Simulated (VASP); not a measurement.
An input for the unnamed code (written as the equivalent of a VASP run, and not itself run):

Unnamed-code input:
```yaml
crystal:
  lattice:
    - [0.0000000, 2.1548232, 2.1548232]
    - [2.1548232, 0.0000000, 2.1548232]
    - [2.1548232, 2.1548232, 0.0000000]
  atoms:
    - { symbol: Be, position: [0.2500000, 0.2500000, 0.2500000] }
    - { symbol: Be, position: [0.7500000, 0.7500000, 0.7500000] }
    - { symbol: C, position: [1.0000000, 1.0000000, 1.0000000] }
kpoints:
  mp_grid: { grid: [8, 8, 8] }
hamiltonian:
  xc: r2scan
  pseudopotentials: { kind: paw }
scf:
  occupations: { method: gaussian, width: 0.05 }
  max_iter: 100
relax:
  max_steps: 60
  f_tol: 0.02
  cell: {}
output: { forces: true, stress: true, eigenvalues: true }
```

Question: Translate this input to VASP (INCAR, KPOINTS, POSCAR, choice of POTCAR).

Answer: One answer among several that fit: 
KPOINTS:
```
Automatic mesh
0
Gamma
8 8 8
0 0 0
```

### INCAR
```
SYSTEM = Be2C
PREC = Accurate; ENCUT = 520; LREAL = .FALSE.
LASPH = .TRUE.
EDIFF = 1E-6; NELM = 100; ALGO = Normal
LMIXTAU = .TRUE.
ISMEAR = 0; SIGMA = 0.05
METAGGA = R2SCAN
IBRION = 2; NSW = 60; ISIF = 3
EDIFFG = -0.02
LWAVE = .FALSE.; LCHARG = .FALSE.
```

POSCAR:
```
Be2C
1
    0.0000000000     2.1548231991     2.1548231991
    2.1548231991     0.0000000000     2.1548231991
    2.1548231991     2.1548231991    -0.0000000000
Be C
2 1
Direct
  0.2500000000   0.2500000000   0.2500000000
  0.7500000000   0.7500000000   0.7500000000
  1.0000000000   1.0000000000   1.0000000000
```

POTCAR, in this order: Be C (PBE.64 set). Program: vasp_std.

Limits of the translation: each code has its own PAW files, so the cut-off isn't converted (ENCUT is set for VASP's; basis.ecutwfc is left out, and the unnamed code then takes the one that its files recommend); the unnamed code stops its SCF on the density residual and VASP on the energy change (EDIFF).

The compound is Be2C in the antifluorite structure. This run relaxes it. Symmetry was kept, so distortions that lower it aren't found. The start is the result of an earlier pass.
